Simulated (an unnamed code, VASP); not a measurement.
# AlPt (AlPt in the L11 ordering) in two plane-wave programs, part 2 of 2

One calculation is typed for both programs; each brings its own data sets. How far apart do they land? The cell is generated by rule, not measured, and may not be a known phase. The cell is taken from a series of runs on this material, whose earlier steps may have relaxed, scaled, displaced or heated it; both programs get it as it stands.

VASP 6.6.1 and the unnamed code.

So far: Starting point; the unnamed code: relaxation of cell and atoms, PBEsol.

### Step 3. VASP: relaxation of cell and atoms, PBEsol

Level of this step: PBEsol; plane waves and PAW (Al, Pt); invented cell (VASP).

The same cell, functional, mesh and smearing now go to VASP, with its own data sets.

Lines of VASP's logs that name or quote its potential files are left out.

The input, INCAR:

```
SYSTEM = AlPt
PREC = Accurate
ENCUT = 500
EDIFF = 1E-07
NELM = 120
ISMEAR = 1
SIGMA = 0.2
LREAL = .FALSE.
ALGO = Normal
GGA = PS
NBANDS = 12
LASPH = .TRUE.
LORBIT = 11
LWAVE = .FALSE.
LCHARG = .FALSE.
ISIF = 3
IBRION = 2
NSW = 80
EDIFFG = -0.005
GGA_COMPAT = .FALSE.
NELMIN = 4
KPAR = 2
```

The input, POSCAR:

```
AlPt
1.0
    3.7000810000      1.6545790000      1.6545790000
    1.6545790000      3.7000810000      1.6545790000
    1.6545790000      1.6545790000      3.7000810000
Al Pt
1 1
Direct
    0.0000000000      0.0000000000      0.0000000000
    0.4999999287      0.4999999287      0.4999999287
```

The input, KPOINTS:

```
Automatic mesh
0
Gamma
12 12 12
0 0 0
```

Potentials, in the order of the species: Al and Pt (PBE family, release 64).

The run is started by

```bash
$ mpirun -np 2 vasp_std
```

Numbers of over 12 decimals in the logs are rounded to 6 here.

What it wrote:

```text
[banner, memory and clock lines left out]
running    2 mpi-ranks, on    1 nodes
 distrk:  each k-point on    1 cores,    2 groups
 distr:  one band on    1 cores,    1 groups

 POSCAR found type information on POSCAR AlPt
 POSCAR found :  2 types and       2 ions
|                                                                             |
|               ----> ADVICE to this user running VASP <----                  |
|                                                                             |
|     You enforced a specific xc type in the INCAR file but a different       |
|     [... a line on the potential file left out ...]
|     I HOPE YOU KNOW WHAT YOU ARE DOING!                                     |
|                                                                             |

 LDA part: xc-table for (Slater+PW92), standard interpolation
 POSCAR, INCAR and KPOINTS ok, starting setup
 FFT: planning ... GRIDC
 FFT: planning ... GRID_SOFT
 FFT: planning ... GRID
 WAVECAR not read
 entering main loop
       N       E                     dE             d eps       ncg     rms          rms(c)
DAV:   1     0.429612906382E+02    0.42961E+02   -0.56011E+03  4656   0.872E+02
DAV:   2    -0.121462548314E+02   -0.55108E+02   -0.50437E+02  5216   0.177E+02
DAV:   3    -0.134425112295E+02   -0.12963E+01   -0.12858E+01  5432   0.256E+01
DAV:   4    -0.134499678917E+02   -0.74567E-02   -0.74558E-02  4976   0.237E+00
DAV:   5    -0.134500514174E+02   -0.83526E-04   -0.83526E-04  5380   0.257E-01    0.112E+01
DAV:   6    -0.127857116018E+02    0.66434E+00   -0.63887E+00  4964   0.173E+01    0.504E+00
DAV:   7    -0.126629602227E+02    0.12275E+00   -0.53634E-01  4780   0.549E+00    0.284E+00
DAV:   8    -0.126385737734E+02    0.24386E-01   -0.19606E-02  5256   0.111E+00    0.487E-01
DAV:   9    -0.126374366474E+02    0.11371E-02   -0.30498E-03  5032   0.415E-01    0.142E-01
DAV:  10    -0.126373743317E+02    0.62316E-04   -0.17225E-04  5176   0.103E-01    0.354E-02
DAV:  11    -0.126373755645E+02   -0.12328E-05   -0.64092E-06  5288   0.171E-02    0.250E-02
DAV:  12    -0.126373748774E+02    0.68711E-06   -0.10458E-06  5064   0.797E-03    0.314E-03
DAV:  13    -0.126373747056E+02    0.17179E-06   -0.76554E-08  2824   0.203E-03    0.699E-04
DAV:  14    -0.126373747077E+02   -0.21470E-08   -0.10219E-08  2540   0.823E-04
   1 F= -.12637375E+02 E0= -.12636869E+02  d E =-.126374E+02
 curvature:   0.00 expect dE= 0.000E+00 dE for cont linesearch  0.000E+00
 trial: gam= 0.00000 g(F)=  0.924E-42 g(S)=  0.200E-04 ort = 0.000E+00 (trialstep = 0.100E+01)
 search vector abs. value=  0.200E-04
 bond charge predicted
       N       E                     dE             d eps       ncg     rms          rms(c)
DAV:   1    -0.126375669927E+02   -0.19229E-03   -0.31656E-03  4756   0.520E-01    0.913E-02
DAV:   2    -0.126373894882E+02    0.17750E-03   -0.14174E-03  4884   0.278E-01    0.361E-02
DAV:   3    -0.126373722630E+02    0.17225E-04   -0.75281E-05  4756   0.626E-02    0.152E-02
DAV:   4    -0.126373710516E+02    0.12114E-05   -0.55448E-06  5216   0.163E-02    0.364E-03
DAV:   5    -0.126373713253E+02   -0.27370E-06   -0.44599E-07  5028   0.431E-03    0.129E-03
DAV:   6    -0.126373713682E+02   -0.42857E-07   -0.56503E-08  2532   0.198E-03
   2 F= -.12637371E+02 E0= -.12636869E+02  d E =0.333955E-05
 trial-energy change:    0.000003  1 .order    0.000004   -0.000020    0.000029
 step:   0.4409(harm=  0.4110)  dis= 0.00000  next Energy=   -12.637379 (dE=-0.448E-05)
 bond charge predicted
       N       E                     dE             d eps       ncg     rms          rms(c)
DAV:   1    -0.126374414897E+02   -0.70164E-04   -0.99081E-04  4724   0.291E-01    0.510E-02
DAV:   2    -0.126373860194E+02    0.55470E-04   -0.44276E-04  4856   0.156E-01    0.203E-02
DAV:   3    -0.126373801986E+02    0.58208E-05   -0.23533E-05  4724   0.349E-02    0.863E-03
DAV:   4    -0.126373793026E+02    0.89598E-06   -0.17403E-06  5204   0.917E-03    0.204E-03
DAV:   5    -0.126373792376E+02    0.64953E-07   -0.13280E-07  3676   0.238E-03
   3 F= -.12637379E+02 E0= -.12636875E+02  d E =-.452989E-05
 curvature:  -0.20 expect dE=-0.197E-06 dE for cont linesearch -0.136E-08
 trial: gam= 0.06638 g(F)=  0.487E-43 g(S)=  0.961E-06 ort =-0.364E-06 (trialstep = 0.888E+00)
 search vector abs. value=  0.100E-05
 reached required accuracy - stopping structural energy minimisation
```

Parts of OUTCAR (step 3):

```text
ion  position               nearest neighbor table
   1  0.000  0.000  0.000-   2 2.62   2 2.62   2 2.62   2 2.62   2 2.62   2 2.62
   2  0.500  0.500  0.500-   1 2.62   1 2.62   1 2.62   1 2.62   1 2.62   1 2.62

  LATTYP: Found a trigonal (rhomboedric) cell.
 ALAT       =     4.3778833631
 COS(alpha) =     0.7816910990

 Subroutine GETGRP returns: Found 12 space group operations
 (whereof 12 operations were pure point group operations)

The static configuration has the point symmetry D_3d.

 Found    189 irreducible k-points:

   k-points           NKPTS =    189   k-points in BZ     NKDIM =    189   number of bands    NBANDS=     12

   dimension x,y,z NGX =    32 NGY =   32 NGZ =   32
   dimension x,y,z NGXF=    64 NGYF=   64 NGZF=   64

   ENCUT  =  500.0 eV  36.75 Ry    6.06 a.u.   7.98  7.98  7.98*2*pi/ulx,y,z

   NELECT =      13.0000    total number of electrons

 k-points in reciprocal lattice and weights: Automatic mesh
   0.00000000  0.00000000  0.00000000       0.001
   0.08333333  0.00000000  0.00000000       0.003
   0.16666667  0.00000000  0.00000000       0.003
   0.25000000  0.00000000  0.00000000       0.003
   0.33333333  0.00000000  0.00000000       0.003
   0.41666667  0.00000000  0.00000000       0.003
   0.50000000  0.00000000  0.00000000       0.002
   0.08333333  0.08333333  0.00000000       0.003
   0.16666667  0.08333333  0.00000000       0.007
[...]
-0.41666667  0.50000000  0.41666667       0.003
   0.50000000  0.50000000  0.50000000       0.001

 average (electrostatic) potential at core
       1 -69.6137       2 -63.7607

 E-fermi :  10.4544

 k-point     1 :       0.0000    0.0000    0.0000
  band No.  band energies     occupation
    ...
      3       6.6705      2.00000
      4       6.6705      2.00000
      5       8.0061      2.00000
      6       8.0061      2.00000
      7       8.6995      2.00000
      8      13.9808     -0.00000
      9      21.8120      0.00000
     10      21.8120      0.00000
     11      23.4197      0.00000
     12      24.1265      0.00000

 k-point     2 :       0.0833    0.0000    0.0000
  band No.  band energies     occupation
    ...
      3       6.5240      2.00000
      4       6.8272      2.00000
      5       7.2755      2.00000
      6       7.9501      2.00000
      7       9.5123      2.00000
      8      14.0732     -0.00000
      9      20.3371      0.00000
     10      21.3946      0.00000
     11      22.6582      0.00000
     12      24.2047      0.00000

 k-point     3 :       0.1667    0.0000    0.0000
  band No.  band energies     occupation
    ...
      3       6.1595      2.00000
      4       6.5075      2.00000
      5       7.2721      2.00000
      6       7.8076      2.00000
      7      10.5002      0.62354
      8      14.3957     -0.00000
      9      17.8589      0.00000
     10      20.7617      0.00000
     11      21.4500      0.00000
     12      23.7217      0.00000

  Total        0.0009202      0.0009202      0.0009202      0.0024931      0.0024931      0.0024931
  in kB        0.0502997      0.0502997      0.0502997      0.1362710      0.1362710      0.1362710
  external PRESSURE =       0.0502997 kB  Pullay stress =       0.0000000 kB

  energy-cutoff  :      500.00
  volume of cell :       29.31
      direct lattice vectors                 reciprocal lattice vectors
     3.699507875  1.654405590  1.654405590     0.373544588 -0.115428510 -0.115428510
     1.654405590  3.699507875  1.654405590    -0.115428510  0.373544588 -0.115428510
     1.654405590  1.654405590  3.699507875    -0.115428510 -0.115428510  0.373544588

 POSITION                                       TOTAL-FORCE (eV/Angst)
 -----------------------------------------------------------------------------------
      0.00000      0.00000      0.00000         0.000000      0.000000      0.000000
      3.50416      3.50416      3.50416        -0.000000     -0.000000     -0.000000
 -----------------------------------------------------------------------------------
    total drift:                                0.000198      0.000198      0.000198

  FREE ENERGIE OF THE ION-ELECTRON SYSTEM (eV)
  ---------------------------------------------------
  free  energy   TOTEN  =       -12.6373792376 eV

  energy  without entropy=      -12.6358659716  energy(sigma->0) =      -12.63687482

 reached required accuracy - stopping structural energy minimisation

 total charge
# of ion       s       p       d       tot
------------------------------------------
    1        0.393   0.378   0.000   0.772
    2        0.649   0.645   8.176   9.470
--------------------------------------------------
tot          1.042   1.024   8.176  10.242

[... 3 further parts left out ...]
```

CONTCAR:

```
AlPt
   1.00000000000000
     3.6995078754431625    1.6544055904553601    1.6544055904553601
     1.6544055904553601    3.6995078754431625    1.6544055904553601
     1.6544055904553601    1.6544055904553601    3.6995078754431625
  Al              Pt
     1     1
Direct
     0.0000000000000000    0.0000000000000000    0.0000000000000000
     0.4999999286999994    0.4999999286999994    0.4999999286999994
```

This run has no spin polarisation. Its electron count is odd, so without a moment it is a metal by construction. The run keeps the 12 symmetry operations of its start, so it cannot find a distortion of lower symmetry.

### Step 4. Comparison

Known differences besides the potentials themselves: the data sets hold 21 valence electrons in the unnamed code (on its default PAW (the set named soft_2) files) and 13 in VASP; the cutoff is 420 eV in the unnamed code and 500 eV in VASP; the unnamed code makes its cores anew for this functional, VASP keeps those of its PBE data sets; the unnamed code adds a Pulay correction to the stress that steers its cell, VASP none. Total energies have different zeros and are not compared.

Compared:

```tsv
quantity	unnamed code	VASP	difference
volume (Å³)	29.33	29.31	+0.05 %
edge a after relaxation, in the typed setting (Å)	4.378	4.377	+0.01 %
```

### Step 5. Results

```json
{
  "difference in volume (relaxation of cell and atoms, PBEsol)": "0.052 %"
}
```

What this shows: The difference in volume is 0.052 % (relaxation of cell and atoms, PBEsol), within the 1.2 % picked in this series as the mark of a large difference, as far as the stopping tolerances let one tell. The data sets hold unlike numbers of valence electrons (21 in the unnamed code and 13 in VASP), so part of the differences may come from the potentials. How closely two codes agree says nothing of how well the functional describes the real material.

[Lines on the potential files, build, host, timing and source positions are cut from VASP's logs without a mark.]

[Logs are printed without paths, hosts, clocks, repeated set-up lines and the standing remarks that a program may print on its own settings, such as how far it seeks lower states.]

[Hosts, paths, dates, database ids (printed as entryN), source tags and the programs' standing remarks are cut or masked in the printed files.]

[VASP runs that did not converge can be left out without a line of their own.]
